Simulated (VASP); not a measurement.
OSZICAR of a VASP run on IrO₂ (rutile):

OSZICAR:
```
       N       E                     dE             d eps       ncg     rms          rms(c)
DAV:   1     0.523538086308E+03    0.52354E+03   -0.23843E+04  3000   0.192E+03
DAV:   2     0.175608733999E+02   -0.50598E+03   -0.49564E+03  3045   0.504E+02
DAV:   3    -0.475893646935E+02   -0.65150E+02   -0.63628E+02  4540   0.175E+02
DAV:   4    -0.502059646786E+02   -0.26166E+01   -0.25792E+01  3649   0.334E+01
DAV:   5    -0.502901971598E+02   -0.84232E-01   -0.84151E-01  4077   0.627E+00    0.474E+01
DAV:   6    -0.431771576771E+02    0.71130E+01   -0.53580E+01  4518   0.641E+01    0.224E+01
DAV:   7    -0.423895375023E+02    0.78762E+00   -0.69342E+00  4564   0.312E+01    0.144E+01
DAV:   8    -0.422816962223E+02    0.10784E+00   -0.69813E-01  4668   0.909E+00    0.106E+00
DAV:   9    -0.422781414635E+02    0.35548E-02   -0.32232E-02  3683   0.140E+00    0.518E-01
DAV:  10    -0.422759011728E+02    0.22403E-02   -0.77544E-03  4156   0.107E+00    0.145E-01
DAV:  11    -0.422757906063E+02    0.11057E-03   -0.14971E-03  3559   0.273E-01    0.562E-02
DAV:  12    -0.422757969565E+02   -0.63502E-05   -0.88264E-05  4410   0.128E-01    0.348E-02
DAV:  13    -0.422757982428E+02   -0.12863E-05   -0.17653E-05  3657   0.316E-02    0.441E-03
DAV:  14    -0.422757982894E+02   -0.46600E-07   -0.64541E-07  2092   0.721E-03
   1 F= -.42275798E+02 E0= -.42275992E+02  d E =-.422758E+02
```

Problem. Which electronic solver shows in the log?

Solution. It is blocked Davidson (ALGO = Normal, or the opening steps of other solvers). The INCAR had ALGO = Normal.

Problem. Can the final energy be trusted as converged?

Solution. The calculation finished and met its thresholds. It stopped with EDIFF = 1E-6, NELM = 100, NSW = 40 and EDIFFG = -0.02 after 1 ionic step (PBE GGA, plane waves, VASP's PBE PAW potentials (set 64)).

The compound is IrO2 in the rutile structure. It was relaxed first.
